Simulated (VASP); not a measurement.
Mg$_{3}$Sb$_{2}$ (a-la2o3): the bulk modulus from VASP (plane waves, PAW) at several levels of theory. Static lattice, third-order Birch-Murnaghan fit over five volumes.

| level | bulk modulus (GPa) |
|---|---|
| LDA | 48.5 |
| PBE | 42.1 |
| PBEsol | 45.3 |
| SCAN | 45.9 |
| r2SCAN | 46.2 |

The cell of the LDA run:

```cif
data_Mg3Sb2
_chemical_formula_sum 'Mg3 Sb2'
_space_group_name_H-M_alt 'P 1'
_space_group_IT_number 1
_cell_length_a 4.50064
_cell_length_b 4.50064
_cell_length_c 7.10868
_cell_angle_alpha 90.000
_cell_angle_beta 90.000
_cell_angle_gamma 120.000
loop_
_space_group_symop_operation_xyz
  'x, y, z'
loop_
_atom_site_label
_atom_site_type_symbol
_atom_site_fract_x
_atom_site_fract_y
_atom_site_fract_z
_atom_site_occupancy
Mg1 Mg 0.00000 0.00000 0.00000 1
Mg2 Mg 0.33333 0.66667 0.63261 1
Mg3 Mg 0.66667 0.33333 0.36739 1
Sb1 Sb 0.33333 0.66667 0.22419 1
Sb2 Sb 0.66667 0.33333 0.77581 1
```

Only levels that ran to the end are used. Left out are those held back, those with too coarse a band path, GW runs whose mesh misses a band edge, hybrids' fits of cells that aren't cubic and levels without matching references; a question may draw on a part of the rest.

The compound is Mg3Sb2 in the a-la2o3 structure.
